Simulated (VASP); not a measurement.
Calculation: revTPSS meta-GGA, VASP's PBE PAW potentials (set 64) (plane waves; VASP). For the first row: Settings: 520 eV cut-off, 7×7×7 Γ-centred mesh, Gaussian smearing of 0.050 eV, potentials Al Sb.

```json
[
 {"system": "AlSb (zinc blende)", "energy (eV/atom)": "4.5565"},
 {"system": "Al atom", "energy (eV/atom)": "-1.7311"},
 {"system": "Sb atom", "energy (eV/atom)": "17.3493"}
]
```

Atoms are spin-polarised in a large box without symmetry, with the spin fixed by Hund's rule, and may not be in the lowest state of each functional; no zero-point energy is added.  Spin-orbit coupling is left out, which shifts such energies by up to tenths of an eV for the heavy elements here.

Question: What is the cohesive energy per atom of AlSb?

Answer: The references average (1×(-1.7311) + 1×(17.3493))/2 = 7.8091 eV, so the cohesive energy is 7.8091 − (4.5565) = 3.253 eV/atom.
